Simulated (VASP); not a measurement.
Method: PBE GGA, VASP's PBE PAW potentials (set 64) (plane waves; VASP).

A VASP calculation is set up with these files.

**KPOINTS**
```
Automatic mesh
0
Gamma
7 7 7
0 0 0
```

INCAR:
```
SYSTEM = SiNi3
PREC = Accurate; ENCUT = 300; LREAL = .False.
LASPH = .True.
EDIFF = 1E-6; NELM = 100; ALGO = Normal
LMAXMIX = 4
ISMEAR = 1; SIGMA = 0.2
GGA = PE
ISIF = 2
LWAVE = .False.; LCHARG = .False.
```

**POSCAR**
```
SiNi3
1
    3.4637400000     0.0000000000     0.0000000000
    0.0000000000     3.4637400000     0.0000000000
    0.0000000000     0.0000000000     3.4637400000
Si Ni
1 3
Direct
 -0.0024650000  -0.0176360000   0.0003310000
 -0.0002030000   0.5184980000   0.4955180000
  0.5018910000  -0.0137920000   0.5002490000
  0.5007770000   0.5129300000   0.0039020000
```

POTCAR, in this order: Si Ni (PBE.64 set). Program: vasp_std.

Output

File OSZICAR:
```
       N       E                     dE             d eps       ncg     rms          rms(c)
DAV:   1     0.154293680128E+03    0.15429E+03   -0.11079E+04  7248   0.143E+03
DAV:   2    -0.197152976292E+02   -0.17401E+03   -0.16717E+03  7229   0.311E+02
DAV:   3    -0.270800584241E+02   -0.73648E+01   -0.71366E+01  7982   0.839E+01
DAV:   4    -0.272333024309E+02   -0.15324E+00   -0.15278E+00  8211   0.107E+01
DAV:   5    -0.272386030934E+02   -0.53007E-02   -0.52979E-02  8614   0.194E+00    0.202E+01
DAV:   6    -0.266987672188E+02    0.53984E+00   -0.52051E+01  8082   0.113E+02    0.159E+01
DAV:   7    -0.236147459490E+02    0.30840E+01   -0.14986E+01  8080   0.616E+01    0.463E+00
DAV:   8    -0.235884355063E+02    0.26310E-01   -0.72290E-01 10598   0.142E+01    0.274E+00
DAV:   9    -0.235589753977E+02    0.29460E-01   -0.26892E-01  9294   0.178E+01    0.183E+00
DAV:  10    -0.235337869741E+02    0.25188E-01   -0.53220E-02  9699   0.749E+00    0.486E-01
DAV:  11    -0.235329399835E+02    0.84699E-03   -0.94844E-03 10744   0.182E+00    0.320E-01
DAV:  12    -0.235324143599E+02    0.52562E-03   -0.24048E-03 10092   0.160E+00    0.138E-01
DAV:  13    -0.235323391150E+02    0.75245E-04   -0.43635E-04  9920   0.623E-01    0.360E-02
DAV:  14    -0.235323303728E+02    0.87422E-05   -0.51914E-05  8184   0.944E-02    0.119E-02
DAV:  15    -0.235323289211E+02    0.14517E-05   -0.57987E-06  8241   0.481E-02    0.431E-03
DAV:  16    -0.235323286038E+02    0.31730E-06   -0.90195E-07  4222   0.193E-02
   1 F= -.23532329E+02 E0= -.23534510E+02  d E =0.654317E-02
```

File OUTCAR:
```
------------------------ aborting loop because EDIFF is reached ----------------------------------------
  FORCE on cell =-STRESS in cart. coord.  units (eV):
  Direction    XX          YY          ZZ          XY          YZ          ZX
  --------------------------------------------------------------------------------------
  Total        2.6150280      2.5762295      2.5671867     -0.0006852     -0.0051977      0.0032977
  in kB      100.8210161     99.3251611     98.9765206     -0.0264179     -0.2003937      0.1271409
  external PRESSURE =      99.7075659 kB  Pullay stress =       0.0000000 kB
  volume of cell :       41.56
      direct lattice vectors                 reciprocal lattice vectors
     3.463740000  0.000000000  0.000000000     0.288705272  0.000000000  0.000000000
     0.000000000  3.463740000  0.000000000     0.000000000  0.288705272  0.000000000
     0.000000000  0.000000000  3.463740000     0.000000000  0.000000000  0.288705272
 POSITION                                       TOTAL-FORCE (eV/Angst)
 -----------------------------------------------------------------------------------
      3.45520      3.40265      0.00115         0.090739      0.813930     -0.076114
      3.46304      1.79594      1.71635         0.088931     -1.271515      0.271469
      1.73842      3.41597      1.73273        -0.108587      1.537174      0.111126
      1.73456      1.77666      0.01352        -0.071082     -1.079589     -0.306481
 -----------------------------------------------------------------------------------
    total drift:                               -0.000706      0.000913     -0.000083
  FREE ENERGIE OF THE ION-ELECTRON SYSTEM (eV)
  ---------------------------------------------------
  free  energy   TOTEN  =       -23.5323286038 eV

  energy  without entropy=      -23.5388717769  energy(sigma->0) =      -23.53450966
```
(Selected blocks of OUTCAR.)

At this cut-off the stress carries a Pulay error, which pulls relaxed volumes low.

The structure comes from a computed database's SiNi3 entry; how it stands against other phases isn't given here. The cell was not relaxed at this level, atoms are displaced from their ideal sites. The run is not spin-polarised, so no magnetic state was tried.
